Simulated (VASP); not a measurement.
# Li (Fm-3m) in VASP: notebook, part 2 of 2

VASP 6.6.1. Earlier steps stand in the parts before.

### 4 Single point, PBE

This run uses another cell than the first one, of 19.81 Å³/atom, 1.043 times its volume.

File INCAR:

```
SYSTEM = Li
PREC     = Accurate       ! precision mode
ENCUT    = 520            ! plane-wave cutoff, eV
EDIFF    = 1E-7           ! SCF threshold, eV
ISMEAR   = -1             ! smearing method
SIGMA    = 0.06122561905347299 ! smearing width, eV
LREAL    = .FALSE.        ! projectors in reciprocal space
LASPH    = .TRUE.         ! aspherical terms in the spheres
NELM     = 60             ! most SCF steps
ALGO     = Normal         ! electronic algorithm
ISIF     = 2              ! what is computed and relaxed
LWAVE    = .FALSE.        ! write WAVECAR
LCHARG   = .FALSE.        ! write CHGCAR
GGA      = PE             ! functional
NBANDS   = 8              ! bands
```

File KPOINTS:

```
Automatic mesh
0
G
  15 15 15
  0 0 0
```

File POSCAR:

```
Li
1.0
    0.0000000000      2.1475404577      2.1475404577
    2.1475404577      0.0000000000      2.1475404577
    2.1475404577      2.1475404577      0.0000000000
Li
1
Direct
    0.0000000000      0.0000000000      0.0000000000
```

Potentials or basis: VASP PAW PBE potentials, release 64 (Li_sv).

The run is started by

```sh
> cat potpaw_PBE.64/Li_sv/POTCAR > POTCAR
> mpirun -np 1 vasp_std > vasp.out
```

OUTCAR:

```text
SYSTEM = Li
   PREC = Accurate
   ENCUT = 520
   EDIFF = 1E-7
   ISMEAR = -1
   LREAL = .FALSE.
   LASPH = .TRUE.
   NELM = 60
   ISIF = 2
   GGA = PE

 ion  position               nearest neighbor table
   1  0.000  0.000  0.000-

  LATTYP: Found a face centered cubic cell.
 ALAT       =     4.2950809154

  Lattice vectors:

 A1 = (   0.0000000000,   2.1475404577,   2.1475404577)
 A2 = (   2.1475404577,   0.0000000000,   2.1475404577)
 A3 = (   2.1475404577,   2.1475404577,   0.0000000000)

Analysis of symmetry for initial positions (statically):
=====================================================================
 Subroutine PRICEL returns:
 Original cell was already a primitive cell.

 Routine SETGRP: Setting up the symmetry group for a
 face centered cubic supercell.

 Subroutine GETGRP returns: Found 48 space group operations
 (whereof 48 operations were pure point group operations)
 out of a pool of 48 trial point group operations.

The static configuration has the point symmetry O_h .

Analysis of symmetry for dynamics (positions and initial velocities):
=====================================================================
 Subroutine PRICEL returns:
 Original cell was already a primitive cell.

 Routine SETGRP: Setting up the symmetry group for a
 face centered cubic supercell.

 Subroutine GETGRP returns: Found 48 space group operations
 (whereof 48 operations were pure point group operations)
 out of a pool of 48 trial point group operations.

The dynamic configuration has the point symmetry O_h .

 Subroutine INISYM returns: Found 48 space group operations
 (whereof 48 operations are pure point group operations),
 and found     1 'primitive' translations

----------------------------------------------------------------------------------------

                                     Primitive cell

  volume of cell :      19.8086

  direct lattice vectors                    reciprocal lattice vectors
     0.000000000  2.147540458  2.147540458    -0.232824484  0.232824484  0.232824484
     2.147540458  0.000000000  2.147540458     0.232824484 -0.232824484  0.232824484
     2.147540458  2.147540458  0.000000000     0.232824484  0.232824484 -0.232824484

  length of vectors
     3.037080841  3.037080841  3.037080841     0.403263836  0.403263836  0.403263836

  position of ions in fractional coordinates (direct lattice)
     0.000000000  0.000000000  0.000000000

  ion indices of the primitive-cell ions
   primitive index   ion index
                 1           1

----------------------------------------------------------------------------------------

 KPOINTS: Automatic mesh

Automatic generation of k-mesh.
 Grid dimensions read from file:
 generate k-points for:   15   15   15

 Generating k-lattice:

  Cartesian coordinates                     Fractional coordinates (reciprocal lattice)
    -0.015521632  0.015521632  0.015521632     0.066666667  0.000000000  0.000000000
     0.015521632 -0.015521632  0.015521632     0.000000000  0.066666667  0.000000000
     0.015521632  0.015521632 -0.015521632     0.000000000  0.000000000  0.066666667

  Length of vectors
     0.026884256  0.026884256  0.026884256

  Shift w.r.t. Gamma in fractional coordinates (k-lattice)
     0.000000000  0.000000000  0.000000000

 Subroutine IBZKPT returns following result:
 ===========================================

 Found    120 irreducible k-points:

 Following reciprocal coordinates:
            Coordinates               Weight
  0.000000  0.000000  0.000000      1.000000
  0.066667  0.000000  0.000000      8.000000
  0.133333  0.000000  0.000000      8.000000
  0.200000  0.000000  0.000000      8.000000
  0.266667  0.000000  0.000000      8.000000
  0.333333  0.000000  0.000000      8.000000
[... 16 lines left out ...]
  0.133333  0.133333  0.000000      6.000000
  0.200000  0.133333  0.000000     24.000000
 [... further k-points ...]
   k-points           NKPTS =    120   k-points in BZ     NKDIM =    120   number of bands    NBANDS=      8
   number of dos      NEDOS =    301   number of ions     NIONS =      1
   total plane-waves  NPLWV =  13824
   dimension x,y,z NGX =    24 NGY =   24 NGZ =   24
   dimension x,y,z NGXF=    48 NGYF=   48 NGZF=   48
   ions per type =               1
   NGX,Y,Z   is equivalent  to a cutoff of  13.14, 13.14, 13.14 a.u.
   NGXF,Y,Z  is equivalent  to a cutoff of  26.27, 26.27, 26.27 a.u.
 SYSTEM =  Li
   PREC   = accura    normal or accurate (medium, high low for compatibility)
   ISTART =      0    job   : 0-new  1-cont  2-samecut
   ICHARG =      2    charge: 1-file 2-atom 10-const
   ISPIN  =      1    spin polarized calculation?
   LNONCOLLINEAR =      F non collinear calculations
   LSORBIT =      F    spin-orbit coupling
   LASPH  =      T    aspherical Exc in radial PAW
   ENCUT  =  520.0 eV  38.22 Ry    6.18 a.u.   5.65  5.65  5.65*2*pi/ulx,y,z
   NELM   =     60;   NELMIN=  2; NELMDL= -5     # of ELM steps
   EDIFF  = 0.1E-06   stopping-criterion for ELM
   LREAL  =      F    real-space projection
   EDIFFG = 0.1E-05   stopping-criterion for IOM
   NSW    =      0    number of steps for IOM
   IBRION =     -1    ionic relax: 0-MD 1-quasi-New 2-CG
   NFREE  =      0    steps in history (QN), initial steepest desc. (CG)
   ISIF   =      2    stress and relaxation
   ISYM   =      2    0-nonsym 1-usesym 2-fastsym
   POTIM  = 0.5000    time-step for ionic-motion
   TEBEG  =    0.0;   TEEND  =   0.0 temperature during run
   PSTRESS=    0.0 pullay stress
   NELECT =       3.0000    total number of electrons
   NUPDOWN=      -1.0000    fix difference up-down
   EMIN   =  10.00;   EMAX   =-10.00  energy-range for DOS
   EFERMI =   0.00;   METHOD = LEGACY
   ISMEAR =    -1;   SIGMA  =   0.06  broadening in eV -4-tet -1-fermi 0-gaus
   EFERMI_NEDOS =   21; number of points for ismear=-14 and -15
   IALGO  =     38    algorithm
   IMIX   =      4    mixing-type and parameters
     AMIX     =   0.40;   BMIX     =  1.00
     AMIX_MAG =   1.60;   BMIX_MAG =  1.00
  volume/ion in A,a.u.               =      19.81       133.68
  Fermi-wavevector in a.u.,A,eV,Ry     =   0.872631  1.649033 10.360627  0.761485
  Thomas-Fermi vector in A             =   1.991908
   LORBIT       =      0    0 simple, 1 ext, 2 COOP (PROOUT), +10 PAW based schemes
   GGA     = PE    functional components
[... 5 lines left out ...]
 non-spin polarized calculation
  energy-cutoff  :      520.00
  volume of cell :       19.81
 maximum number of plane-waves:       547
   NGX = 11   NGY = 11   NGZ = 11

 number of electron       2.9999994 magnetization

 Free energy of the ion-electron system (eV)
  ---------------------------------------------------
  ext. energy  EPLUGINS =         0.00000000
  ---------------------------------------------------
  free energy    TOTEN  =        -1.90682916 eV

  energy without entropy =       -1.89924262  energy(sigma->0) =       -1.90303589

 E-fermi :   0.6891     XC(G=0):  -7.1004

 val. band max:        0.6339532067   @ k =   0.4667   0.3333   0.0667
 cond. band min:       0.7121796786   @ k =  -0.4000   0.1333   0.0000
 fundamental gap:      0.0782264719
 Fermi energy:         0.6890689113

 k-point     1 :       0.0000    0.0000    0.0000
  band No.  band energies     occupation
      1     -45.7990      2.00000
      2      -2.9002      2.00000
      3      15.2766      0.00000
      4      15.2767      0.00000
      5      15.2767      0.00000
      6      19.1954      0.00000
      7      19.1954      0.00000
      8      19.1954      0.00000

 k-point     2 :       0.0667    0.0000    0.0000
  band No.  band energies     occupation
      1     -45.7982      2.00000
      2      -2.8201      2.00000
      3      14.3821      0.00000
      4      15.0898      0.00000
      5      15.0899      0.00000
      6      18.4813      0.00000
      7      19.5250      0.00000
      8      19.5250      0.00000
[... 221 lines left out ...]
 k-point    23 :       0.1333    0.1333    0.0000
  band No.  band energies     occupation
      1     -45.7947      2.00000
      2      -2.4711      2.00000
      3      13.2219      0.00000
      4      13.2219      0.00000
      5      15.2375      0.00000
      6      15.8388      0.00000
      7      18.8780      0.00000
      8      22.0282      0.00000

 k-point    24 :       0.2000    0.1333    0.0000
  band No.  band energies     occupation
      1     -45.7921      2.00000
      2      -2.1754      2.00000
      3      11.7728      0.00000
      4      12.6301      0.00000
      5      15.0552      0.00000
      6      15.8158      0.00000
      7      17.5812      0.00000
      8      22.7904      0.00000

 [... further k-points ...]

------------------------ aborting loop because EDIFF is reached ----------------------------------------

  FORCE on cell =-STRESS in cart. coord.  units (eV):
  Direction    XX          YY          ZZ          XY          YZ          ZX
  --------------------------------------------------------------------------------------
  -------------------------------------------------------------------------------------
  Total        0.0306112      0.0306112      0.0306112      0.0000000      0.0000000     -0.0000000
  in kB        2.4759210      2.4759210      2.4759210      0.0000000      0.0000000     -0.0000000
  external PRESSURE =       2.4759210 kB  Pullay stress =       0.0000000 kB

 VOLUME and BASIS-vectors are now :
 -----------------------------------------------------------------------------
  energy-cutoff  :      520.00
  volume of cell :       19.81
      direct lattice vectors                 reciprocal lattice vectors
     0.000000000  2.147540458  2.147540458    -0.232824484  0.232824484  0.232824484
     2.147540458  0.000000000  2.147540458     0.232824484 -0.232824484  0.232824484
     2.147540458  2.147540458  0.000000000     0.232824484  0.232824484 -0.232824484

 POSITION                                       TOTAL-FORCE (eV/Angst)
 -----------------------------------------------------------------------------------
      0.00000      0.00000      0.00000         0.000000      0.000000      0.000000
 -----------------------------------------------------------------------------------
    total drift:                               -0.000000      0.000000     -0.000000

  FREE ENERGIE OF THE ION-ELECTRON SYSTEM (eV)
  ---------------------------------------------------
  free  energy   TOTEN  =        -1.9068291621 eV

  energy  without entropy=       -1.8992426236  energy(sigma->0) =       -1.90303589
```

Wall time 16 s (1 thread of Intel Xeon Platinum 8259CL at 2.50GHz (Skylake/Cascade Lake), shared host); peak memory 0.13 GiB.

Results:

| Property | Result |
| --- | --- |
| Free energy | -1.9068 eV |
| Band gap on the k mesh | none (metal or under the smearing width) |

Levels at points of the mesh, in eV from the Fermi level:
```tsv
k point	band 1	band 2	band 3	band 4	band 5	band 6	band 7
(0.00, 0.00, 0.00)	-46.49	-3.59	14.59	14.59	14.59	18.51	18.51
```

Caveat: the cutoff is under 1.25 times the usual one of these potentials, so pressure, stress and relaxed cells hold a basis-set (Pulay) error.

### 5 Single point, PBE

This run uses another cell than the first one, of 20.21 Å³/atom, 1.064 times its volume.

File INCAR:

```
SYSTEM = Li
PREC = Accurate
ENCUT = 520
EDIFF = 1E-7
ISMEAR = -1
SIGMA = 0.06122561905347299
LREAL = .False.
LASPH = .True.
NELM = 100
ALGO = Normal
ISIF = 2
LWAVE = .False.
LCHARG = .False.
GGA = PE
NBANDS = 8
```

File KPOINTS:

```
regular mesh
0
Gamma
  15 15 15
  0 0 0
```

File POSCAR:

```
Li
1.0
    0.0000000000      2.1620513063      2.1620513063
    2.1620513063      0.0000000000      2.1620513063
    2.1620513063      2.1620513063      0.0000000000
Li
1
Direct
    0.0000000000      0.0000000000      0.0000000000
```

Potentials or basis: VASP PAW PBE potentials, release 64 (Li_sv).

The run is started by

```sh
> cat potpaw_PBE.64/Li_sv/POTCAR > POTCAR
> mpirun -np 1 vasp_std > vasp.out
```

OUTCAR:

```text
SYSTEM = Li
   PREC = Accurate
   ENCUT = 520
   EDIFF = 1E-7
   ISMEAR = -1
   LREAL = .False.
   LASPH = .True.
   NELM = 100
   ISIF = 2
   GGA = PE

 ion  position               nearest neighbor table
   1  0.000  0.000  0.000-

  LATTYP: Found a face centered cubic cell.
 ALAT       =     4.3241026126

  Lattice vectors:

 A1 = (   0.0000000000,   2.1620513063,   2.1620513063)
 A2 = (   2.1620513063,   0.0000000000,   2.1620513063)
[... 443 lines left out ...]
      8      22.4368      0.00000

 [... further k-points ...]

------------------------ aborting loop because EDIFF is reached ----------------------------------------

  FORCE on cell =-STRESS in cart. coord.  units (eV):
  Direction    XX          YY          ZZ          XY          YZ          ZX
  --------------------------------------------------------------------------------------
  -------------------------------------------------------------------------------------
  Total       -0.0046956     -0.0046956     -0.0046956      0.0000000      0.0000000      0.0000000
  in kB       -0.3721958     -0.3721958     -0.3721958      0.0000000      0.0000000      0.0000000
  external PRESSURE =      -0.3721958 kB  Pullay stress =       0.0000000 kB

 VOLUME and BASIS-vectors are now :
 -----------------------------------------------------------------------------
  energy-cutoff  :      520.00
  volume of cell :       20.21
      direct lattice vectors                 reciprocal lattice vectors
     0.000000000  2.162051306  2.162051306    -0.231261857  0.231261857  0.231261857
     2.162051306  0.000000000  2.162051306     0.231261857 -0.231261857  0.231261857
     2.162051306  2.162051306  0.000000000     0.231261857  0.231261857 -0.231261857

 POSITION                                       TOTAL-FORCE (eV/Angst)
 -----------------------------------------------------------------------------------
      0.00000      0.00000      0.00000         0.000000     -0.000000      0.000000
 -----------------------------------------------------------------------------------
    total drift:                               -0.000000      0.000000     -0.000000

  FREE ENERGIE OF THE ION-ELECTRON SYSTEM (eV)
  ---------------------------------------------------
  free  energy   TOTEN  =        -1.9073896106 eV

  energy  without entropy=       -1.8998180911  energy(sigma->0) =       -1.90360385
```

OSZICAR:

```text
N       E                     dE             d eps       ncg     rms          rms(c)
DAV:   1    -0.141737859362E+00   -0.14174E+00   -0.71067E+02  1936   0.263E+02
DAV:   2    -0.188255507698E+01   -0.17408E+01   -0.17012E+01  2736   0.337E+01
DAV:   3    -0.190877000709E+01   -0.26215E-01   -0.26210E-01  2240   0.324E+00
DAV:   4    -0.190906325207E+01   -0.29324E-03   -0.29324E-03  2984   0.312E-01
DAV:   5    -0.190906369493E+01   -0.44286E-06   -0.44286E-06  2344   0.103E-02    0.216E-01
DAV:   6    -0.190792519431E+01    0.11385E-02   -0.30439E-04  3104   0.652E-02    0.123E-01
DAV:   7    -0.190739479634E+01    0.53040E-03   -0.72230E-04  2968   0.104E-01    0.289E-02
DAV:   8    -0.190739291129E+01    0.18851E-05   -0.63752E-06  2232   0.171E-02    0.130E-03
DAV:   9    -0.190739063420E+01    0.22771E-05   -0.32975E-07  2800   0.510E-03    0.445E-04
DAV:  10    -0.190738961616E+01    0.10180E-05   -0.27176E-08  1480   0.113E-03    0.191E-04
DAV:  11    -0.190738961062E+01    0.55337E-08   -0.37608E-09  1136   0.510E-04
   1 F= -.19073896E+01 E0= -.19036039E+01  d E =-.757152E-02
```

Wall time 15 s (1 thread of Intel Xeon Platinum 8259CL at 2.50GHz (Skylake/Cascade Lake), shared host); peak memory 0.13 GiB.

Results:

* Free energy: -1.9074 eV
* Band gap on the k mesh: none (metal or under the smearing width)

Levels at points of the mesh, in eV from the Fermi level:
```tsv
k point	band 1	band 2	band 3	band 4	band 5	band 6
(0.00, 0.00, 0.00)	-46.52	-3.56	14.38	14.38	14.38	18.27
```

Caveat: the cutoff is under 1.25 times the usual one of these potentials, so pressure, stress and relaxed cells hold a basis-set (Pulay) error.

### 6 The runs side by side

```tsv
cell	gap on the mesh (eV)
Fm-3m, 19.0 Å³/atom	none
Fm-3m, 19.4 Å³/atom	none
Fm-3m, 19.81 Å³/atom	none
Fm-3m, 20.21 Å³/atom	none
```

Alike in all rows: task single point; level PBE; potentials or basis VASP PAW PBE potentials, release 64 (Li_sv); no spin polarisation; k mesh 15 × 15 × 15; cutoff (eV) 520; smearing fermi-dirac 0.0612256 eV.

Every run on the cell as given and a fine mesh finds a metal.

Caveats: the cutoff is under 1.25 times the usual one of these potentials, so pressure, stress and relaxed cells hold a basis-set (Pulay) error.

Total energies depend on the potentials used, so only differences within one code and one set of settings carry meaning.
